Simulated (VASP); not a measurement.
Crystal: Sr2CaCoO6.

```xyz
10
Lattice="0.0000 3.9922 3.9922 3.9922 0.0000 3.9922 3.9922 3.9922 0.0000" Properties=species:S:1:pos:R:3 pbc="T T T"
Ca    0.0000    0.0000    0.0000
Sr    1.9961    1.9961    1.9961
Sr    5.9883    5.9883    5.9883
O     1.9961    3.9922    3.9922
O     3.9922    1.9961    3.9922
O     5.9883    3.9922    3.9922
O     3.9922    5.9883    3.9922
O     3.9922    3.9922    1.9961
O     3.9922    3.9922    5.9883
Co    3.9922    3.9922    3.9922
```

The cell was built by a generator and needn't be a form met in nature.

Base run:

- Program: VASP 6.6.1
- Functional: PBEsol
- Potentials or basis: VASP PAW PBE potentials, release 64 (Ca_sv, Sr_sv, O, Co)
- Cutoff: 520 eV
- k mesh: 4 × 4 × 4
- Occupations: gaussian, width 0.0503 eV
- Spin: no spin polarisation

Its results: band gap on the k mesh none (metal or under the smearing width); pressure 0.2 GPa.

Problem. The run is repeated on the same cell with these changes: functional from PBEsol to r2SCAN. What comes out?

Solution. Band gap on the k mesh none (metal or under the smearing width); pressure 3.1 GPa.

Caveats: the PAW data sets were made with another functional, which shifts forces and pressure a little; an odd number of electrons without spin polarisation forces a metal; a magnetic or distorted state may lie lower; the run has no spin polarisation; semilocal functionals often make such compounds metallic where correlation or magnetic order opens a gap, which also shifts bond lengths.

Wall times with 10 atoms in the input: PBEsol single point, 65 s; r2SCAN single point, 3.3 min. They ran on one MPI rank of Intel Xeon Platinum 8559C (Emerald Rapids). Launch command: `mpirun -np 1 vasp_std > vasp.out`. This isn't a like-for-like benchmark. The hosts were shared with other jobs.
